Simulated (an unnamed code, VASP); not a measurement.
## PtSe2 (2H PtSe2 monolayer): VASP beside the unnamed code

Wanted: the spread between two codes on one cell, functional and k mesh. Of the first pair: The structure shown is the end of the unnamed-code relaxation below.

Program: the unnamed code. Level of theory: plane waves, with VASP 6.6.1 beside it; PBE. Results are calculated unless marked as measured.

## 1. Set-up

The cell holds 3 atoms: 1 Pt and 2 Se. Its edges and angles: a = 3.652 Å, b = 3.652 Å, c = 16.320 Å, α = 90.0°, β = 90.0°, γ = 120.0°. As first built, before any earlier steps moved the atoms or strained the cell (in the runner's words): own sheet built from covalent radii; start for a relaxation. Vacuum lies along c.

Structure file:

```cif
data_structure
_symmetry_space_group_name_H-M 'P 1'
_symmetry_Int_Tables_number 1
_cell_length_a 3.6521
_cell_length_b 3.6521
_cell_length_c 16.3200
_cell_angle_alpha 90.000
_cell_angle_beta 90.000
_cell_angle_gamma 120.000
_cell_volume 188.51
loop_
_atom_site_label
_atom_site_type_symbol
_atom_site_fract_x
_atom_site_fract_y
_atom_site_fract_z
_atom_site_occupancy
Pt1 Pt 0.00000 0.00000 0.50000 1
Se2 Se 0.33333 0.66667 0.58953 1
Se3 Se 0.33333 0.66667 0.41047 1
```

## 2. The unnamed code: relaxation, PBE

The unnamed code runs on its default PAW (the set named soft_2) files.

This run makes the geometry at which the two programs are then compared.

Contents of input.yaml:

```yaml
crystal:
  lattice:
    - [3.6207080262, 0.0, 0.0]
    - [-1.8103540131, 3.1356251304, 0.0]
    - [0.0, 0.0, 16.32]
  atoms:
    - { symbol: Pt, position: [0.0, 0.0, 0.5] }
    - { symbol: Se, position: [0.3333333333, 0.6666666667, 0.5910400283] }
    - { symbol: Se, position: [0.3333333333, 0.6666666667, 0.4089599717] }
kpoints:
  mp_grid: { grid: [8, 8, 1] }
scf:
  occupations: { method: fermi_dirac, width: 0.05 }
  max_iter: 100
hamiltonian:
  xc: pbe
relax:
  adjacent_minimum: "off"
  f_tol: 0.01
  max_steps: 60
  cell: { fix: [c, alpha, beta] }
```

Run with:

```bash
$ dft run input.yaml --threads 4 --pin off --max-ram 10240MiB --backend cpu --events-out ev --progress --plain --runs-dir out
```

Numbers of over 12 decimals in the logs are rounded to 6 here.

What it wrote:

```text
Engine: dft, x86_64-unknown-linux-gnu
Pseudopotentials: kind: paw
Pseudopotential: Pt, paw, valence charge 18, recommended cutoff 420 eV (normal), Pt.paw
Pseudopotential: Se, paw, valence charge 16, recommended cutoff 420 eV (normal), Se.paw
Functional definition: PBE
  parameter kappa = 0.804
  parameter beta = 0.066725
  exchange = pbe_x(kappa = kappa, mu = beta*pi^2/3)
  correlation = pbe_c(beta = beta)
Crystal: 3 atoms, lattice volume = 185.284 Å³
Basis set: ecut = 420 eV, 3583 PW (Γ), exchange–correlation on 50×50×240 points (8 copies of the dense FFT grid, shifted against one another)
Bands: 30, of which v1, the nominal top of the filled ones, is band 25 counted from 1 (24 counted from 0)
Symmetry: 12 space group operations
Space group: P-6m2 (ITA 187), of the structure as read, at distance tolerance 5.7e-5 Å
k-points: 10 of 64 (time reversal used)
Non-local potential: Pt, projectors of the file, l = 0: 3, l = 1: 2, l = 2: 2, l = 3: 1
Non-local potential: Se, projectors of the file, l = 0: 2, l = 1: 2, l = 2: 3, l = 3: 1
PAW form: soft (Blöchl's): semilocal exchange-correlation on the pseudo side does not see the compensation charge
PAW one-centre angular grid: Pt, 590 points (default); XC on 64 Gauss nodes
PAW one-centre angular grid: Se, 590 points (default); XC on 64 Gauss nodes
Initial density: superposition of atomic densities (neutral atoms: chi_scale 0, normalization atom), corrected by the library's trained network
Initial wavefunctions: pseudopotential atomic-orbital guess
Functional: x = pbe(κ = 0.804, μ = 0.219515), c = pbe(β = 0.066725)
SCF iter   1: F=—  HF=-23460.995013 eV  |F-HF|=—  |Δ(HF+E_count)|=         —  Δρ=3.52e-3  dr2=2.23e-2  ethr=1.77e-3  ⟨swp⟩=7.6  Hψ=1341  notcnv=0
preconditioner: auto → LDOS  [metal: Δε(μ)=0.053 eV  Ē_g=8.878 eV  σ=0.050 eV  W_gap=0.26  n_scr=40 (ndim 8)  ℏωp=12.8 eV  f_vac=0.624  D(μ)=2.80/eV (n_scr^D=8)  β→1.0]
SCF iter   2: F=—  HF=-23460.992653 eV  |F-HF|=—  |Δ(HF+E_count)|=   2.36e-3  Δρ=1.06e-3  dr2=2.09e-3  ethr=4.46e-5  ⟨swp⟩=2.9  Hψ=553  notcnv=0
SCF iter   3: F=—  HF=-23460.993093 eV  |F-HF|=—  |Δ(HF+E_count)|=   4.40e-4  Δρ=5.59e-4  dr2=9.92e-4  ethr=4.18e-6  ⟨swp⟩=2.0  Hψ=579  notcnv=0
SCF iter   4: F=—  HF=-23460.992889 eV  |F-HF|=—  |Δ(HF+E_count)|=   2.03e-4  Δρ=1.46e-4  dr2=6.38e-5  ethr=1.98e-6  ⟨swp⟩=2.1  Hψ=466  notcnv=0
SCF iter   5: F=—  HF=-23460.992932 eV  |F-HF|=—  |Δ(HF+E_count)|=   4.24e-5  Δρ=2.94e-5  dr2=3.98e-6  ethr=1.28e-7  ⟨swp⟩=2.7  Hψ=583  notcnv=0
SCF iter   6: F=—  HF=-23460.992933 eV  |F-HF|=—  |Δ(HF+E_count)|=   8.61e-7  Δρ=9.35e-6  dr2=7.40e-7  ethr=7.96e-9  ⟨swp⟩=2.0  Hψ=521  notcnv=0
SCF iter   7: F=—  HF=-23460.992932 eV  |F-HF|=—  |Δ(HF+E_count)|=   2.53e-7  Δρ=4.66e-6  dr2=1.10e-7  ethr=1.48e-9  ⟨swp⟩=2.0  Hψ=509  notcnv=0
SCF iter   8: F=-23460.992933 eV  HF=-23460.992933 eV  |F-HF|=6.25e-9  |Δ(HF+E_count)|=   2.50e-7  Δρ=1.13e-6  dr2=7.44e-9  ethr=2.00e-10  ⟨swp⟩=4.6  Hψ=976  notcnv=0
SCF 1 converged in 8 iterations: F = -23460.992933 eV  dr2 = 7.44e-9
  greatest PAW one-centre occupation: 1.000 electrons in one spin orbital (limit 2), on the Pt atom at site 0 (counted from 0), in its partial waves of l = 0
relax step   1: F+E_penalty+E_count = -23460.99293264 eV  Δ(F+E_penalty+E_count) = +0.000e0 eV  max|allowed force component| = 6.980e-2 eV/Å  Δτ_max = 0.0000 Å  P = +0.055 GPa  Ω = 185.284 Å³  fix = [c, alpha, beta]  reactions: c -0.182 GPa  (8 SCF iters, dr2 threshold 1.00e-7 eV, accepted)
[...]
relax step   2: F+E_penalty+E_count = -23460.99596199 eV  Δ(F+E_penalty+E_count) = -3.029e-3 eV  max|allowed force component| = 2.977e-2 eV/Å  Δτ_max = 0.0234 Å  P = +0.107 GPa  Ω = 187.718 Å³  energy of the carried Pulay correction = -1.543e-4 eV  fix = [c, alpha, beta]  reactions: c +0.072 GPa  (5 SCF iters, dr2 threshold 3.00e-7 eV, accepted)
[...]
relax step   3: F+E_penalty+E_count = -23460.99615049 eV  Δ(F+E_penalty+E_count) = -1.885e-4 eV  max|allowed force component| = 5.262e-3 eV/Å  Δτ_max = 0.0013 Å  P = -0.014 GPa  Ω = 188.507 Å³  energy of the carried Pulay correction = -2.038e-4 eV  fix = [c, alpha, beta]  reactions: c -0.015 GPa  (4 SCF iters, dr2 threshold 5.54e-8 eV, accepted)
[...]
relax step   4: F+E_penalty+E_count = -23460.99632102 eV  Δ(F+E_penalty+E_count) = -1.705e-4 eV  max|allowed force component| = 5.332e-3 eV/Å  Δτ_max = 0.0000 Å  P = -0.015 GPa  Ω = 188.507 Å³  fix = [c, alpha, beta]  reactions: c -0.013 GPa  stress off target by 1.58e-2 GPa on what of the cell is left free  SCF on the basis re-selected at this cell (its energy is not comparable with the rows above)  (7 SCF iters)
basis re-selected at this cell: Δ(F+E_penalty+E_count) = -1.705e-4 eV, ΔP = -0.001 GPa vs the last step (what re-selecting the basis moved, of the pressure what is left beyond the Pulay correction that the steps carried, after the strain that the cell walked since its last selection, with what the two solves' SCF thresholds leave and, on support functions, any second-order correction that the steps lacked; it is no m [...]
SCF converged after 7 iterations
Free energy (F): -23460.996321 eV
Harris-Foulkes:  -23460.996321 eV  (|F-HF|=3.24e-10)
Internal energy: -23460.974507 eV  (E = F + TS)
E sigma→0 (E₀):  -23460.985414 eV
Entropy (-TS):   -0.021814 eV (-7.271 meV/atom)
Fermi energy:    1.116749 eV
--- Per-component energies (eV) ---
  E_band       = -1554.055114
  E_kinetic    = 871.269588
  E_local      = -35226.928555  (includes V_loc(G=0)·N_el)
  E_nonlocal   = -988.377511
  E_hartree    = 17070.615487
  E_xc         = -468.012510
  E_vxc        = -496.254241  (∫ρ·V_xc dr)
  E_paw        = -13278.958971  (= ΣΔE_a)
  E_vpaw       = 145.006379  (= ΣTr[D̂ρ^β])
  E_aug_tail   = -0.000994  (compensation charges beyond the density's cutoff)
  E_ewald      = 8559.418959
  E_smearing   = -0.021814  (= −TS)
  E_closure    = -0.000000  (closes the sum)
  Σ components = -23460.996321   (vs F -23460.996321, Δ=0.00e0)
--- Forces (eV/Å), atoms counted from 1 ---
  atom   1  Pt     0.00000000     0.00000000    -0.00000000
  atom   2  Se     0.00000000     0.00000000    -0.00533178
  atom   3  Se     0.00000000     0.00000000     0.00533178
  max |Σ_I F_I| component: 1.13e-16 eV/Å
--- Stress (GPa, compression-positive) ---
       -0.015762       0.000000       0.000000
        0.000000      -0.015762       0.000000
        0.000000       0.000000      -0.013008
  P = ⅓ Tr σ = -0.0148 GPa (-0.148 kbar)
--- Relaxed structure (3 steps of the walk, 3 accepted, 1 SCFs on fresh bases) ---
  F+E_penalty+E_count = -23460.99632102 eV   max|allowed force component| = 5.332e-3 eV/Å   (the final SCF, on the basis selected at the relaxed cell)
  cell:  # Å, volume = 188.5066 Å³
    - [3.652060, 1.7403799220720933e-18, 0]
    - [-1.826030, 3.162777, 0]
    - [0, 0, 16.32]
  atoms:
    - { symbol: Pt, position: [0, -2.878355989888598e-17, 0.5] }
    - { symbol: Se, position: [0.333333, 0.666667, 0.589530] }
    - { symbol: Se, position: [0.333333, 0.666667, 0.410470] }
```

Elapsed: 3.3 s, on 4 threads of Intel Xeon Platinum 8488C (Sapphire Rapids), shared host; peak memory 0.55 GiB.

## 3. VASP: single point, PBE, cell relaxed in part, pair 1

The same cell, functional, mesh and smearing now go to VASP, with its own data sets.

Lines of VASP's logs that name or quote its potential files are left out.

Contents of INCAR:

```
SYSTEM = PtSe2
PREC = Accurate
ENCUT = 500
EDIFF = 1E-06
NELM = 120
ISMEAR = -1
SIGMA = 0.05
LREAL = .FALSE.
ALGO = Normal
GGA = PE
NBANDS = 17
LASPH = .TRUE.
LORBIT = 11
LWAVE = .FALSE.
LCHARG = .FALSE.
ISIF = 2
GGA_COMPAT = .FALSE.
```

Contents of POSCAR:

```
PtSe2
1.0
    3.6520599237      0.0000000000      0.0000000000
   -1.8260299618      3.1627766701      0.0000000000
    0.0000000000      0.0000000000     16.3200000000
Pt Se
1 2
Direct
    0.0000000000      0.0000000000      0.5000000000
    0.3333333333      0.6666666667      0.5895296898
    0.3333333333      0.6666666667      0.4104703102
```

Contents of KPOINTS:

```
Automatic mesh
0
Gamma
8 8 1
0 0 0
```

PAW data sets: Pt and Se (PBE family, release 64).

Run with:

```bash
$ mpirun -np 1 vasp_std
```

What it wrote:

```text
[banner, memory and clock lines left out]
running    1 mpi-ranks, on    1 nodes
 distrk:  each k-point on    1 cores,    1 groups
 distr:  one band on    1 cores,    1 groups

 POSCAR found type information on POSCAR PtSe
 POSCAR found :  2 types and       3 ions
 LDA part: xc-table for (Slater+PW92), standard interpolation
 POSCAR, INCAR and KPOINTS ok, starting setup
 FFT: planning ... GRIDC
 FFT: planning ... GRID_SOFT
 FFT: planning ... GRID
 WAVECAR not read
 entering main loop
       N       E                     dE             d eps       ncg     rms          rms(c)
DAV:   1     0.148814769031E+03    0.14881E+03   -0.76224E+03   340   0.945E+02
DAV:   2    -0.774434477333E+00   -0.14959E+03   -0.14194E+03   481   0.179E+02
DAV:   3    -0.132655062772E+02   -0.12491E+02   -0.12387E+02   385   0.603E+01
DAV:   4    -0.135049491636E+02   -0.23944E+00   -0.23902E+00   453   0.911E+00
DAV:   5    -0.135086207645E+02   -0.36716E-02   -0.36713E-02   437   0.112E+00    0.125E+01
DAV:   6    -0.131722815414E+02    0.33634E+00   -0.45658E+00   392   0.161E+01    0.840E+00
DAV:   7    -0.130184962562E+02    0.15379E+00   -0.17285E+00   382   0.120E+01    0.365E+00
DAV:   8    -0.129365513622E+02    0.81945E-01   -0.22819E-01   422   0.408E+00    0.461E-01
DAV:   9    -0.129349518382E+02    0.15995E-02   -0.21177E-02   455   0.105E+00    0.207E-01
DAV:  10    -0.129348776636E+02    0.74175E-04   -0.14478E-03   416   0.256E-01    0.704E-02
DAV:  11    -0.129348726574E+02    0.50062E-05   -0.49718E-05   436   0.491E-02    0.321E-02
DAV:  12    -0.129348670382E+02    0.56192E-05   -0.25178E-05   400   0.320E-02    0.124E-02
DAV:  13    -0.129348709004E+02   -0.38622E-05   -0.10131E-05   390   0.155E-02    0.562E-03
DAV:  14    -0.129348832924E+02   -0.12392E-04   -0.49405E-06   386   0.133E-02    0.564E-03
DAV:  15    -0.129348912142E+02   -0.79218E-05   -0.41423E-06   385   0.887E-03    0.267E-03
DAV:  16    -0.129348990181E+02   -0.78039E-05   -0.66697E-07   318   0.493E-03    0.151E-03
DAV:  17    -0.129349103104E+02   -0.11292E-04   -0.29299E-07   312   0.234E-03    0.125E-03
DAV:  18    -0.129349178850E+02   -0.75747E-05   -0.18408E-07   311   0.245E-03    0.782E-04
DAV:  19    -0.129349199295E+02   -0.20445E-05   -0.36367E-08   323   0.654E-04    0.308E-04
DAV:  20    -0.129349206711E+02   -0.74159E-06   -0.27410E-08   311   0.540E-04
   1 F= -.12934921E+02 E0= -.12924056E+02  d E =-.217288E-01
```

Parts of OUTCAR (step 3):

```text
ion  position               nearest neighbor table
   1  0.000  0.000  0.500-   2 2.57   3 2.57   2 2.57   3 2.57   2 2.57   3 2.57
   2  0.333  0.667  0.590-   1 2.57   1 2.57   1 2.57
   3  0.333  0.667  0.410-   1 2.57   1 2.57   1 2.57

  LATTYP: Found a hexagonal cell.
 ALAT       =     3.6520599237
 C/A-ratio  =     4.4687109032

 Subroutine GETGRP returns: Found 12 space group operations
 (whereof 12 operations were pure point group operations)

The static configuration has the point symmetry D_3h.

 Found     10 irreducible k-points:

   k-points           NKPTS =     10   k-points in BZ     NKDIM =     10   number of bands    NBANDS=     17

   dimension x,y,z NGX =    28 NGY =   28 NGZ =  120
   dimension x,y,z NGXF=    56 NGYF=   56 NGZF=  240

   ENCUT  =  500.0 eV  36.75 Ry    6.06 a.u.   6.66  6.66 29.76*2*pi/ulx,y,z

   NELECT =      22.0000    total number of electrons

 k-points in reciprocal lattice and weights: Automatic mesh
   0.00000000  0.00000000  0.00000000       0.016
   0.12500000 -0.00000000  0.00000000       0.094
   0.25000000 -0.00000000  0.00000000       0.094
   0.37500000 -0.00000000  0.00000000       0.094
   0.50000000 -0.00000000  0.00000000       0.047
   0.12500000  0.12500000  0.00000000       0.094
   0.25000000  0.12500000  0.00000000       0.188
   0.37500000  0.12500000  0.00000000       0.188
   0.25000000  0.25000000  0.00000000       0.094
   0.37500000  0.25000000  0.00000000       0.094

 average (electrostatic) potential at core
       1 -75.6654       2 -60.4276       3 -60.4276

 E-fermi :  -1.0773

 k-point     1 :       0.0000    0.0000    0.0000
  band No.  band energies     occupation
    ...
      5      -6.0000      2.00000
      6      -5.3687      2.00000
      7      -5.3687      2.00000
      8      -3.6064      2.00000
      9      -2.5427      2.00000
     10      -0.5564      0.00006
     11      -0.5564      0.00006
     12      -0.3247      0.00000
     13      -0.3247      0.00000
     14       1.4401      0.00000
    ...

 k-point     2 :       0.1250   -0.0000    0.0000
  band No.  band energies     occupation
    ...
      6      -5.5025      2.00000
      7      -5.4992      2.00000
      8      -3.7847      2.00000
      9      -2.3989      2.00000
     10      -1.0797      1.02403
     11      -0.9852      0.27391
     12      -0.6641      0.00052
     13      -0.4129      0.00000
     14       2.2846      0.00000
     15       3.3112      0.00000
    ...

 k-point     3 :       0.2500   -0.0000    0.0000
  band No.  band energies     occupation
    ...
      8      -4.2343      2.00000
      9      -2.7970      2.00000
     10      -1.8198      2.00000
     11      -1.4299      1.99827
     12      -1.0901      1.12720
     13      -0.1121      0.00000
     14       3.1084      0.00000
     15       3.7574      0.00000
     16       4.2441      0.00000
     17       4.8813      0.00000

  Total       -0.0297014     -0.0297014     -0.0344552     -0.0000000      0.0000000      0.0000000
  in kB       -0.2524414     -0.2524414     -0.2928456     -0.0000000      0.0000000      0.0000000
  external PRESSURE =      -0.2659095 kB  Pullay stress =       0.0000000 kB

  energy-cutoff  :      500.00
  volume of cell :      188.51
      direct lattice vectors                 reciprocal lattice vectors
     3.652059924  0.000000000  0.000000000     0.273818070  0.158088936  0.000000000
    -1.826029962  3.162776670  0.000000000     0.000000000  0.316177873  0.000000000
     0.000000000  0.000000000 16.320000000     0.000000000  0.000000000  0.061274510

 POSITION                                       TOTAL-FORCE (eV/Angst)
 -----------------------------------------------------------------------------------
      0.00000      0.00000      8.16000        -0.000000     -0.000000     -0.000000
     -0.00000      2.10852      9.62112        -0.000000      0.000000     -0.007493
     -0.00000      2.10852      6.69888         0.000000      0.000000      0.007493
 -----------------------------------------------------------------------------------
    total drift:                                0.000000     -0.000000     -0.000000

  FREE ENERGIE OF THE ION-ELECTRON SYSTEM (eV)
  ---------------------------------------------------
  free  energy   TOTEN  =       -12.9349206711 eV

  energy  without entropy=      -12.9131918878  energy(sigma->0) =      -12.92405628

 total charge
# of ion       s       p       d       tot
------------------------------------------
    1        0.624   0.601   8.057   9.282
    2        1.493   2.164   0.058   3.716
    3        1.493   2.164   0.058   3.716
--------------------------------------------------
tot          3.610   4.929   8.174  16.713

[... 3 further parts left out ...]
```

## 4. Differences

Known differences besides the potentials themselves: the data sets hold 50 valence electrons in the unnamed code (on its default PAW (the set named soft_2) files) and 22 in VASP; the cutoff is 420 eV in the unnamed code and 500 eV in VASP; the unnamed code's pressure holds a Pulay correction, VASP's none. Total energies have different zeros and are not compared.

Both answers:

```tsv
quantity	unnamed code	VASP	difference
pressure (GPa)	-0.01	-0.03	+0.01
```

The largest component of a force difference here is 2 meV/Å. Where the cell holds vacuum, a pressure given here is an average over it and none of the material.

## 5. The unnamed code: relaxation, PBE

The two programs are compared at the cell with which this relaxation starts, whose forces are those of its first step.

The structure compared here is the start of the unnamed-code relaxation; VASP solves that cell, so the two are compared at the walk's first step.

Contents of input.yaml:

```yaml
crystal:
  lattice:
    - [3.26144, 0.0, 0.0]
    - [-1.63072, 2.82449, 0.0]
    - [0.0, 0.0, 16.32]
  atoms:
    - { symbol: Pt, position: [0.0, 0.0, 0.5] }
    - { symbol: Se, position: [0.33333333, 0.66666667, 0.60158297] }
    - { symbol: Se, position: [0.33333333, 0.66666667, 0.39841703] }
kpoints:
  mp_grid: { grid: [6, 6, 1] }
scf:
  occupations: { method: fermi_dirac, width: 0.05 }
  max_iter: 100
hamiltonian:
  xc: pbe
relax:
  adjacent_minimum: "off"
  f_tol: 0.05
  max_steps: 40
  cell: { fix: [c, alpha, beta] }
```

Run with:

```bash
$ dft run input.yaml --threads 4 --pin off --max-ram 10240MiB --backend cpu --events-out ev --progress --plain --runs-dir out
```

What it wrote:

```text
[...]
Crystal: 3 atoms, lattice volume = 150.338 Å³
Basis set: ecut = 420 eV, 2995 PW (Γ), exchange–correlation on 48×48×240 points (8 copies of the dense FFT grid, shifted against one another)
Bands: 30, of which v1, the nominal top of the filled ones, is band 25 counted from 1 (24 counted from 0)
Symmetry: 12 space group operations
[...]
k-points: 7 of 36 (time reversal used)
[...]
P = ⅓ Tr σ = 0.0221 GPa (0.221 kbar)
--- Relaxed structure (5 steps of the walk, 5 accepted, 2 SCFs on fresh bases) ---
[...]
cell:  # Å, volume = 185.2839 Å³
    - [3.620708, 0.0, 0]
    - [-1.810354, 3.135625, 0]
    - [0, 0, 16.32]
  atoms:
    - { symbol: Pt, position: [3.7007434429898756e-17, 3.2895496857430816e-17, 0.5] }
    - { symbol: Se, position: [0.333333, 0.666667, 0.591040] }
    - { symbol: Se, position: [0.333333, 0.666667, 0.408960] }
[key lines of the parts left out:]
SCF converged after 7 iterations
Free energy (F): -23461.011285 eV
Fermi energy:    1.051066 eV
```

The job ended after 4.2 s (4 threads of Intel Xeon Platinum 8488C (Sapphire Rapids), shared host; peak memory 0.54 GiB).

(Part 1 of 2 ends here.)

[Lines on the potential files, build, host, timing and source positions are cut from VASP's logs without a mark.]

[Logs are printed without paths, hosts, clocks, repeated set-up lines and the standing remarks that a program may print on its own settings, such as how far it seeks lower states.]

[Hosts, paths, dates, database ids (printed as entryN), source tags and the programs' standing remarks are cut or masked in the printed files.]

[VASP runs that did not converge can be left out without a line of their own.]
